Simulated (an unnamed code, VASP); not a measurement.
# SnPtSe2S2 (1T-PtSSe under 1T-SnSSe, AA'): VASP beside the unnamed code

Aim: how closely do two programs agree when they are given the same cell, functional and k mesh? The cell is taken from a series of runs on this material, whose earlier steps may have relaxed, scaled, displaced or heated it; both programs get it as it stands.

Calculated with the unnamed code; plane waves, with VASP 6.6.1 beside it; PBE with D3(BJ).

## 1. Starting point

The cell holds 6 atoms: 2 Se, 1 Pt, 2 S and 1 Sn. Its edges and angles: a = 3.691 Å, b = 3.691 Å, c = 26.270 Å, α = 90.0°, β = 90.0°, γ = 120.0°. Vacuum lies along c.

## 2. VASP: single point, PBE with D3(BJ)

A single point takes one fixed geometry, so differences don't come from the geometry; what else differs is listed under the comparison.

Lines of VASP's logs that name or quote its potential files are left out.

Input file INCAR:

```
SYSTEM = SnPtSe2S2
PREC = Accurate
ENCUT = 400
EDIFF = 1E-06
NELM = 120
ISMEAR = -1
SIGMA = 0.02585
LREAL = .FALSE.
ALGO = Normal
GGA = PE
IVDW = 12
NBANDS = 30
LASPH = .TRUE.
LORBIT = 11
LWAVE = .FALSE.
LCHARG = .FALSE.
ISIF = 2
LDIPOL = .TRUE.
IDIPOL = 3
DIPOL = 0.5 0.5 0.494
LVHAR = .TRUE.
GGA_COMPAT = .FALSE.
EFERMI = MIDGAP
NELMDL = -8
KPAR = 2
```

Input file POSCAR:

```
SnPtSe2S2
1.0
    3.6913129478      0.0000000000      0.0000000000
   -1.8456564739      3.1967707861      0.0000000000
    0.0000000000      0.0000000000     26.2702384376
Se Pt S Sn
2 1 2 1
Direct
    0.6666666667      0.3333333333      0.3425930077
    0.6666666667      0.3333333333      0.5387868076
    0.0000000000      0.0000000000      0.3927243574
    0.3333333333      0.6666666667      0.4372855581
    0.0000000000      0.0000000000      0.6574069923
    0.3333333333      0.6666666667      0.6011401888
```

Input file KPOINTS:

```
Automatic mesh
0
Gamma
12 12 1
0 0 0
```

Potentials, in the order of the species: Se, Pt, S and Sn_d (PBE family, release 64).

On the command line:

```bash
> mpirun -np 2 vasp_std
```

Numbers of over 12 decimals in the logs are rounded to 6 here.

What it wrote:

```text
[banner, memory and clock lines left out]
running    2 mpi-ranks, on    1 nodes
 distrk:  each k-point on    1 cores,    2 groups
 distr:  one band on    1 cores,    1 groups

 POSCAR found type information on POSCAR SePtS Sn
 POSCAR found :  4 types and       6 ions
 LDA part: xc-table for (Slater+PW92), standard interpolation
 POSCAR, INCAR and KPOINTS ok, starting setup
 FFT: planning ... GRIDC
 FFT: planning ... GRID_SOFT
 FFT: planning ... GRID
 WAVECAR not read
 entering main loop
       N       E                     dE             d eps       ncg     rms          rms(c)
DAV:   1     0.353859778582E+03    0.35386E+03   -0.17426E+04  1276   0.115E+03
DAV:   2     0.126245293305E+02   -0.34124E+03   -0.32880E+03  1444   0.267E+02
DAV:   3    -0.270565742419E+02   -0.39681E+02   -0.38586E+02  1396   0.110E+02
DAV:   4    -0.286474028687E+02   -0.15908E+01   -0.15699E+01  1420   0.243E+01
DAV:   5    -0.287139539874E+02   -0.66551E-01   -0.66498E-01  1574   0.470E+00
DAV:   6    -0.287158598594E+02   -0.19059E-02   -0.19054E-02  1604   0.771E-01
DAV:   7    -0.287159205669E+02   -0.60707E-04   -0.60700E-04  1718   0.118E-01
DAV:   8    -0.287159213031E+02   -0.73620E-06   -0.73594E-06  1484   0.129E-02    0.160E+01
DAV:   9    -0.274654077618E+02    0.12505E+01   -0.71717E+00  1312   0.222E+01    0.112E+01
DAV:  10    -0.272508445749E+02    0.21456E+00   -0.23794E+00  1290   0.127E+01    0.481E+00
DAV:  11    -0.272049059723E+02    0.45939E-01   -0.29074E-01  1332   0.384E+00    0.107E+00
DAV:  12    -0.271944322362E+02    0.10474E-01   -0.72055E-02  1350   0.197E+00    0.423E-01
DAV:  13    -0.271936139540E+02    0.81828E-03   -0.10445E-02  1394   0.634E-01    0.272E-01
DAV:  14    -0.271935950799E+02    0.18874E-04   -0.17381E-03  1358   0.312E-01    0.159E-01
[...]
DAV:  18    -0.271937209546E+02   -0.20674E-04   -0.14835E-05  1402   0.262E-02    0.802E-03
DAV:  19    -0.271937309074E+02   -0.99528E-05   -0.23620E-06  1126   0.960E-03    0.454E-03
DAV:  20    -0.271937525630E+02   -0.21656E-04   -0.17732E-06  1058   0.609E-03    0.280E-03
DAV:  21    -0.271937657834E+02   -0.13220E-04   -0.66263E-07   940   0.411E-03    0.295E-03
DAV:  22    -0.271937724304E+02   -0.66470E-05   -0.22493E-07   906   0.234E-03    0.207E-03
DAV:  23    -0.271937833611E+02   -0.10931E-04   -0.12123E-06   894   0.329E-03    0.159E-03
DAV:  24    -0.271937852261E+02   -0.18651E-05   -0.11718E-07   888   0.186E-03    0.546E-04
DAV:  25    -0.271937859883E+02   -0.76218E-06   -0.53903E-08   858   0.112E-03
   1 F= -.29161077E+02 E0= -.29161076E+02  d E =-.112958E-05
```

OUTCAR, selected parts (step 2):

```text
ion  position               nearest neighbor table
   1  0.667  0.333  0.343-   3 2.51   3 2.51   3 2.51
   2  0.667  0.333  0.539-   6 2.69   6 2.69   6 2.69
   3  0.000  0.000  0.393-   4 2.43   4 2.43   4 2.43   1 2.51   1 2.51   1 2.51
   4  0.333  0.667  0.437-   3 2.43   3 2.43   3 2.43
   5  0.000  0.000  0.657-   6 2.59   6 2.59   6 2.59
   6  0.333  0.667  0.601-   5 2.59   5 2.59   5 2.59   2 2.69   2 2.69   2 2.69

  LATTYP: Found a hexagonal cell.
 ALAT       =     3.6913129478
 C/A-ratio  =     7.1167735733

 Subroutine GETGRP returns: Found  6 space group operations
 (whereof  6 operations were pure point group operations)

The static configuration has the point symmetry C_3v.

 Found     19 irreducible k-points:

   k-points           NKPTS =     19   k-points in BZ     NKDIM =     19   number of bands    NBANDS=     30

   dimension x,y,z NGX =    24 NGY =   24 NGZ =  180
   dimension x,y,z NGXF=    48 NGYF=   48 NGZF=  360

   ENCUT  =  400.0 eV  29.40 Ry    5.42 a.u.   6.02  6.02 42.84*2*pi/ulx,y,z

   NELECT =      48.0000    total number of electrons

 k-points in reciprocal lattice and weights: Automatic mesh
   0.00000000  0.00000000  0.00000000       0.007
   0.08333333  0.00000000  0.00000000       0.042
   0.16666667  0.00000000  0.00000000       0.042
   0.25000000  0.00000000  0.00000000       0.042
   0.33333333 -0.00000000  0.00000000       0.042
   0.41666667  0.00000000  0.00000000       0.042
   0.50000000  0.00000000  0.00000000       0.021
   0.08333333  0.08333333  0.00000000       0.042
   0.16666667  0.08333333  0.00000000       0.083
[...]
0.33333333  0.25000000  0.00000000       0.083
   0.33333333  0.33333333  0.00000000       0.014

 dipolmoment           0.000000      0.000000      0.041544 electrons x Angstroem

 average (electrostatic) potential at core
       1 -59.4456       2 -58.7066       3 -75.5145       4 -92.6753       5 -92.1185
       6-108.0757

 E-fermi :  -0.6406

 k-point     1 :       0.0000    0.0000    0.0000
  band No.  band energies     occupation
    ...
     20      -1.6524      2.00000
     21      -1.6524      2.00000
     22      -1.5025      2.00000
     23      -1.2233      2.00000
     24      -1.2233      2.00000
     25       0.8980      0.00000
     26       1.6112      0.00000
     27       1.6112      0.00000
     28       2.2462      0.00000
     29       3.4948      0.00000
    ...

 k-point     2 :       0.0833    0.0000    0.0000
  band No.  band energies     occupation
    ...
     20      -1.9364      2.00000
     21      -1.6389      2.00000
     22      -1.6271      2.00000
     23      -1.2416      2.00000
     24      -1.0962      2.00000
     25       1.0241      0.00000
     26       1.2884      0.00000
     27       1.4991      0.00000
     28       2.6645      0.00000
     29       3.5031      0.00000
    ...

 k-point     3 :       0.1667    0.0000    0.0000
  band No.  band energies     occupation
    ...
     20      -2.5862      2.00000
     21      -1.7402      2.00000
     22      -1.6875      2.00000
     23      -1.3177      2.00000
     24      -0.9569      1.99999
     25       0.3802      0.00000
     26       1.2692      0.00000
     27       1.2938      0.00000
     28       3.0319      0.00000
     29       3.9736      0.00000
    ...

 Edisp (eV)   -1.96729

  Total      -0.13524    -0.13524    -0.06447     0.00000     0.00000     0.00000
  in kB      -0.69895    -0.69895    -0.33320     0.00000     0.00000     0.00000
  external pressure =       -0.58 kB  Pullay stress =        0.00 kB

  energy-cutoff  :      400.00
  volume of cell :      310.00
      direct lattice vectors                 reciprocal lattice vectors
     3.691312948  0.000000000  0.000000000     0.270906318  0.156407836  0.000000000
    -1.845656474  3.196770786  0.000000000     0.000000000  0.312815671  0.000000000
     0.000000000  0.000000000 26.270238438     0.000000000  0.000000000  0.038065890

 POSITION                                       TOTAL-FORCE (eV/Angst)
 -----------------------------------------------------------------------------------
      1.84566      1.06559      9.00000        -0.000000      0.000000      0.004045
      1.84566      1.06559     14.15406        -0.000000      0.000000     -0.011153
      0.00000      0.00000     10.31696         0.000000     -0.000000      0.021624
     -0.00000      2.13118     11.48760         0.000000     -0.000000     -0.029125
      0.00000      0.00000     17.27024         0.000000     -0.000000     -0.000431
     -0.00000      2.13118     15.79210        -0.000000      0.000000      0.015040
 -----------------------------------------------------------------------------------
    total drift:                               -0.000000     -0.000000     -0.000096

  FREE ENERGIE OF THE ION-ELECTRON SYSTEM (eV)
  ---------------------------------------------------
  free  energy   TOTEN  =       -29.1610770172 eV

  energy  without entropy=      -29.1610758877  energy(sigma->0) =      -29.16107645

 vacuum level on the upper side and lower side of the slab         4.939         4.302

 total charge
# of ion       s       p       d       tot
------------------------------------------
    1        1.478   2.254   0.058   3.791
    2        1.489   2.320   0.032   3.841
    3        0.674   0.712   7.973   9.359
    4        1.363   2.249   0.000   3.613
    5        1.365   2.324   0.000   3.690
    6        1.041   1.035  10.123  12.199
--------------------------------------------------
tot          7.411  10.895  18.186  36.492

[... 3 further parts left out ...]
```

## 3. The unnamed code: single point, PBE with D3(BJ)

The unnamed code runs on its default PAW (the set named soft_2) files.

The same cell, functional, mesh and smearing now go to the unnamed code, which takes its cutoff from its data sets.

Input file input.yaml:

```yaml
crystal:
  lattice:
    - [3.6913129478, 0.0, 0.0]
    - [-1.8456564739, 3.1967707861, 0.0]
    - [0.0, 0.0, 26.2702384376]
  atoms:
    - { symbol: Se, position: [0.6666666667, 0.3333333333, 0.3425930077] }
    - { symbol: Pt, position: [0.0, 0.0, 0.3927243574] }
    - { symbol: S, position: [0.3333333333, 0.6666666667, 0.4372855581] }
    - { symbol: Se, position: [0.6666666667, 0.3333333333, 0.5387868076] }
    - { symbol: Sn, position: [0.3333333333, 0.6666666667, 0.6011401888] }
    - { symbol: S, position: [0.0, 0.0, 0.6574069923] }
kpoints:
  mp_grid: { grid: [12, 12, 1] }
  band_path:
    path: [[0, 0, 0], [0.5, 0, 0], [0.33333333, 0.33333333, 0], [0, 0, 0]]
    npoints: 16
hamiltonian:
  xc: pbe
  dispersion: d3bj
scf:
  occupations: { method: fermi_dirac, width: 0.02585 }
  convergence: { dr2_threshold: 1.0e-10 }
efield:
  axis: 3
  dipole_correction: true
  ramp_position: 0.97
  ramp_width: 0.06
  amplitude: 0
output:
  dos: { projected: true, e_range: [-6, 5] }
  write_potential: true
  write_density: true
  volumetric_format: npy
  elf: true
```

On the command line:

```bash
> dft run input.yaml --threads 2 --pin off --max-ram 4096MiB --backend cpu --events-out ev --progress --plain --runs-dir out
```

What it wrote:

```text
Engine: dft, x86_64-unknown-linux-gnu
Pseudopotentials: kind: paw
Pseudopotential: Se, paw, valence charge 16, recommended cutoff 420 eV (normal), Se.paw
Pseudopotential: Pt, paw, valence charge 18, recommended cutoff 420 eV (normal), Pt.paw
Pseudopotential: S, paw, valence charge 6, recommended cutoff 420 eV (normal), S.paw
Pseudopotential: Sn, paw, valence charge 14, recommended cutoff 420 eV (normal), Sn.paw
Functional definition: PBE
  parameter kappa = 0.804
  parameter beta = 0.066725
  exchange = pbe_x(kappa = kappa, mu = beta*pi^2/3)
  correlation = pbe_c(beta = beta)
Crystal: 6 atoms, lattice volume = 309.996 Å³
Basis set: ecut = 420 eV, 6111 PW (Γ)
Bands: 46, of which v1, the nominal top of the filled ones, is band 38 counted from 1 (37 counted from 0)
Symmetry: 6 space group operations
Space group: P3m1 (ITA 156), of the structure as read, at distance tolerance 6.8e-5 Å
k-points: 19 of 144 (time reversal used)
Non-local potential: Se, projectors of the file, l = 0: 2, l = 1: 2, l = 2: 3, l = 3: 1
Non-local potential: Pt, projectors of the file, l = 0: 3, l = 1: 2, l = 2: 2, l = 3: 1
Non-local potential: S, projectors of the file, l = 0: 2, l = 1: 2, l = 2: 2
Non-local potential: Sn, projectors of the file, l = 0: 2, l = 1: 2, l = 2: 2, l = 3: 2
PAW form: soft (Blöchl's): semilocal exchange-correlation on the pseudo side does not see the compensation charge
PAW one-centre angular grid: Se, 590 points (default); XC on 64 Gauss nodes
PAW one-centre angular grid: Pt, 590 points (default); XC on 64 Gauss nodes
PAW one-centre angular grid: S, 110 points (default); XC on 64 Gauss nodes
PAW one-centre angular grid: Sn, 590 points (default); XC on 64 Gauss nodes
Initial density: superposition of atomic densities (neutral atoms: chi_scale 0, normalization atom), corrected by the library's trained network
Initial wavefunctions: pseudopotential atomic-orbital guess
Functional: x = pbe(κ = 0.804, μ = 0.219515), c = pbe(β = 0.066725)
SCF iter   1: F=—  HF=-31293.489743 eV  |F-HF|=—  |Δ(HF+E_count)|=         —  Δρ=1.60e-3  dr2=2.14e-2  ethr=1.77e-3  p=-0.055 e·Å  D=-3.18e-2 V/Å  ΔV_dip=0.84 eV  dr2_dipole=3.56e-3  V_vac-E_F(+/−)=5.69/4.85 eV  ⟨swp⟩=10.4  Hψ=4071  notcnv=0  defer=4
efield: sawtooth ramp at fractional position 0.9700 (set: `efield.ramp_position`, or a place that a band, a saddle search or an elastic batch's reference lends), width 0.0600; the density the first Hamiltonian is built on has a dipole p = -0.055 e·Å; the dipole correction subtracts the counter field D = -3.18e-2 V/Å, which shifts the + side's vacuum level by +0.84 eV against the − side's; the planar-averaged density in the ramp window peaks in size at 1.1e-5 e/Å³
preconditioner: auto → Resta (q_TF=auto, 2.158 Å⁻¹)  ε∞=2.3  [insulator: Δε(μ)=0.698 eV  Ē_g=12.632 eV  σ=0.026 eV  W_gap=1.00  n_scr=60 (ndim 8)  ℏωp=14.6 eV  f_vac=0.569  D(μ)=0.00/eV (n_scr^D=0)  ε∞_Penn≈2.3  vacuum switching on, ρ_ref=1.2e-2 e/Å³]
SCF iter   2: F=—  HF=-31293.490722 eV  |F-HF|=—  |Δ(HF+E_count)|=   9.78e-4  Δρ=1.09e-3  dr2=2.31e-2  ethr=2.82e-5  p=-0.030 e·Å  D=-1.77e-2 V/Å  ΔV_dip=0.47 eV  dr2_dipole=9.58e-3  V_vac-E_F(+/−)=5.51/5.04 eV  ⟨swp⟩=3.2  Hψ=1679  notcnv=0  defer=52
SCF iter   3: F=—  HF=-31293.489206 eV  |F-HF|=—  |Δ(HF+E_count)|=   1.52e-3  Δρ=7.51e-4  dr2=8.95e-3  ethr=2.82e-5  p=-0.053 e·Å  D=-3.10e-2 V/Å  ΔV_dip=0.82 eV  dr2_dipole=4.06e-3  V_vac-E_F(+/−)=5.67/4.86 eV  ⟨swp⟩=2.9  Hψ=1089  notcnv=0  defer=52
SCF iter   4: F=—  HF=-31293.488643 eV  |F-HF|=—  |Δ(HF+E_count)|=   5.63e-4  Δρ=3.84e-4  dr2=1.99e-3  ethr=1.18e-5  p=-0.046 e·Å  D=-2.69e-2 V/Å  ΔV_dip=0.71 eV  dr2_dipole=1.68e-4  V_vac-E_F(+/−)=5.63/4.93 eV  ⟨swp⟩=1.3  Hψ=1031  notcnv=0  defer=54
SCF iter   5: F=—  HF=-31293.488580 eV  |F-HF|=—  |Δ(HF+E_count)|=   6.35e-5  Δρ=1.82e-4  dr2=1.78e-4  ethr=2.61e-6  p=-0.044 e·Å  D=-2.59e-2 V/Å  ΔV_dip=0.68 eV  dr2_dipole=1.89e-5  V_vac-E_F(+/−)=5.60/4.92 eV  ⟨swp⟩=1.9  Hψ=969  notcnv=0  defer=54
SCF iter   6: F=—  HF=-31293.488627 eV  |F-HF|=—  |Δ(HF+E_count)|=   4.69e-5  Δρ=8.14e-5  dr2=1.65e-5  ethr=2.35e-7  p=-0.044 e·Å  D=-2.56e-2 V/Å  ΔV_dip=0.67 eV  dr2_dipole=9.10e-7  V_vac-E_F(+/−)=5.60/4.93 eV  ⟨swp⟩=2.0  Hψ=1015  notcnv=0  defer=54
SCF iter   7: F=—  HF=-31293.488632 eV  |F-HF|=—  |Δ(HF+E_count)|=   5.76e-6  Δρ=2.33e-5  dr2=1.76e-6  ethr=2.17e-8  p=-0.044 e·Å  D=-2.56e-2 V/Å  ΔV_dip=0.67 eV  dr2_dipole=1.98e-9  V_vac-E_F(+/−)=5.60/4.93 eV  ⟨swp⟩=2.0  Hψ=1157  notcnv=0  defer=54
SCF iter   8: F=—  HF=-31293.488676 eV  |F-HF|=—  |Δ(HF+E_count)|=   4.36e-5  Δρ=9.66e-6  dr2=4.53e-7  ethr=2.32e-9  p=-0.044 e·Å  D=-2.56e-2 V/Å  ΔV_dip=0.67 eV  dr2_dipole=2.78e-9  V_vac-E_F(+/−)=5.60/4.93 eV  ⟨swp⟩=2.1  Hψ=1177  notcnv=0  defer=54
SCF iter   9: F=—  HF=-31293.488676 eV  |F-HF|=—  |Δ(HF+E_count)|=   5.87e-8  Δρ=4.30e-6  dr2=8.70e-8  ethr=5.97e-10  p=-0.044 e·Å  D=-2.56e-2 V/Å  ΔV_dip=0.67 eV  dr2_dipole=2.18e-11  V_vac-E_F(+/−)=5.60/4.93 eV  ⟨swp⟩=2.0  Hψ=1102  notcnv=0  defer=54
SCF iter  10: F=—  HF=-31293.488676 eV  |F-HF|=—  |Δ(HF+E_count)|=   2.62e-8  Δρ=1.42e-6  dr2=6.67e-9  ethr=1.14e-10  p=-0.044 e·Å  D=-2.56e-2 V/Å  ΔV_dip=0.67 eV  dr2_dipole=1.36e-12  V_vac-E_F(+/−)=5.60/4.93 eV  ⟨swp⟩=2.0  Hψ=1067  notcnv=0  defer=54
SCF iter  11: F=—  HF=-31293.488676 eV  |F-HF|=—  |Δ(HF+E_count)|=   9.70e-9  Δρ=3.38e-7  dr2=3.71e-10  ethr=8.77e-12  p=-0.044 e·Å  D=-2.56e-2 V/Å  ΔV_dip=0.67 eV  dr2_dipole=6.65e-13  V_vac-E_F(+/−)=5.60/4.93 eV  ⟨swp⟩=2.0  Hψ=1176  notcnv=0  defer=54
SCF iter  12: F=—  HF=-31293.488676 eV  |F-HF|=—  |Δ(HF+E_count)|=  6.77e-10  Δρ=1.13e-7  dr2=1.73e-10  ethr=1.00e-12  p=-0.044 e·Å  D=-2.56e-2 V/Å  ΔV_dip=0.67 eV  dr2_dipole=6.78e-11  V_vac-E_F(+/−)=5.60/4.93 eV  ⟨swp⟩=11.9  Hψ=2887  notcnv=0
SCF iter  13: F=-31293.488676 eV  HF=-31293.488676 eV  |F-HF|=0.00e0  |Δ(HF+E_count)|=  5.82e-11  Δρ=5.24e-8  dr2=4.11e-11  ethr=1.00e-12  p=-0.044 e·Å  D=-2.56e-2 V/Å  ΔV_dip=0.67 eV  dr2_dipole=1.71e-11  V_vac-E_F(+/−)=5.60/4.93 eV  ⟨swp⟩=2.0  Hψ=1596  notcnv=0
SCF 1 converged in 13 iterations: F = -31293.488676 eV  dr2 = 4.11e-11
  greatest PAW one-centre occupation: 1.000 electrons in one spin orbital (limit 2), on the Pt atom at site 1 (counted from 0), in its partial waves of l = 0
NSCF: frozen V_eff on 49 k-points
efield: sawtooth ramp at fractional position 0.9700 (kept from the solve that this one continues, or follows in the run), width 0.0600; the density the first Hamiltonian is built on has a dipole p = -0.044 e·Å; the dipole correction subtracts the counter field D = -2.56e-2 V/Å, which shifts the + side's vacuum level by +0.67 eV against the − side's; the planar-averaged density in the ramp window peaks in size at 1.0e-5 e/Å³
WARN: The output density's exchange-correlation potential varies sharply where the density is thin. Do not read a vacuum level from v_tot or v_xc, or from such a field of the output density. On a cell that repeats whose density bears no net charge and no dipole along the vacuum's axis use v_es (v_loc + v_h of the components); under efield.dipole_correction with no amplitude use v_es + v_field, which holds any externa [...]
SCF converged after 13 iterations
Free energy (F): -31293.488676 eV
Harris-Foulkes:  -31293.488676 eV  (|F-HF|=0.00e0)
Internal energy: -31293.488675 eV  (E = F + TS)
E sigma→0 (E₀):  -31293.488675 eV
Entropy (-TS):   -0.000001 eV (-0.000 meV/atom)
Fermi energy:    1.084182 eV
Dipole field:    D = -0.025580 V/Å  (p = -0.043822 e·Å, saw-weighted, corrected)
Work function:   Φ+ = 5.5997 eV   Φ− = 4.9277 eV
Levels:          The Fermi level and band energies are counted from a zero that moves with the ramp; work functions are not
--- Per-component energies (eV) ---
  E_band       = -1821.625678
  E_kinetic    = 1273.916218
  E_local      = -83462.190845  (includes V_loc(G=0)·N_el)
  E_nonlocal   = -965.572545
  E_hartree    = 41163.195327
  E_xc         = -1044.999644
  E_vxc        = -768.015089  (∫ρ·V_xc dr)
  E_paw        = -18619.091716  (= ΣΔE_a)
  E_vpaw       = -224.914932  (= ΣTr[D̂ρ^β])
  E_aug_tail   = -0.000988  (compensation charges beyond the density's cutoff)
  E_efield     = 0.000560  (sawtooth field / dipole correction)
  E_vefield    = -1.238538  (∫n·V_field dr)
  E_ewald      = 30363.222480
  E_disp       = -1.967522  (pairwise vdW)
  E_smearing   = -0.000001  (= −TS)
  E_closure    = -0.000000  (closes the sum)
  Σ components = -31293.488676   (vs F -31293.488676, Δ=0.00e0)
--- Band table (eV; the first three rows and the last of 19) ---
  k-point 0: bands = [... 34 lower, 0.0600, 0.2198, 0.4997, 0.4997, 2.6200, 3.3310, 3.3310, 3.9742, ... 4 higher]
  k-point 1: bands = [... 34 lower, 0.0742, 0.0903, 0.4816, 0.6253, 2.7453, 3.0094, 3.2188, 4.3912, ... 4 higher]
  k-point 2: bands = [... 34 lower, -0.0272, 0.0271, 0.4057, 0.7647, 2.0996, 2.9941, 3.0131, 4.7568, ... 4 higher]
  k-point 18: bands = [... 34 lower, -0.8632, -0.6831, -0.5205, -0.4943, 1.8443, 2.5779, 2.6724, 5.5514, ... 4 higher]
```

Run time: 59 s. Hardware: 2 threads of AMD EPYC (Zen 3), shared host; peak memory 0.84 GiB.

## 4. Differences

Known differences besides the potentials themselves: the data sets hold 76 valence electrons in the unnamed code (on its default PAW (the set named soft_2) files) and 48 in VASP; the cutoff is 420 eV in the unnamed code and 400 eV in VASP. Total energies have different zeros and are not compared.

The two programs side by side:

| quantity | unnamed code | VASP | difference |
| --- | --- | --- | --- |
| gap on the k mesh (eV) | 0.550 | 0.544 | +0.006 |

A gap on the mesh is an upper bound, since the band edges may lie between its points; neither run holds spin-orbit coupling, which can move the band edges of a compound of Pt. Where the cell holds vacuum, a pressure given here is an average over it and none of the material.

## 5. Summary of results

```yaml
difference_in_gap_on_the_k_mesh_single_point_pbe_with_d3_bj: 0.0062 eV
```

In words: The difference in gap on the k mesh is 0.0062 eV (single point, PBE with D3(BJ)), within the 0.08 eV picked in this series as the mark of a large difference. The data sets hold unlike numbers of valence electrons (76 in the unnamed code and 48 in VASP), so part of the differences may come from the potentials. How closely two codes agree says nothing of how well the functional describes the real material.

[Lines on the potential files, build, host, timing and source positions are cut from VASP's logs without a mark.]

[Logs are printed without paths, hosts, clocks, repeated set-up lines and the standing remarks that a program may print on its own settings, such as how far it seeks lower states.]

[Hosts, paths, dates, database ids (printed as entryN), source tags and the programs' standing remarks are cut or masked in the printed files.]

[VASP runs that did not converge can be left out without a line of their own.]
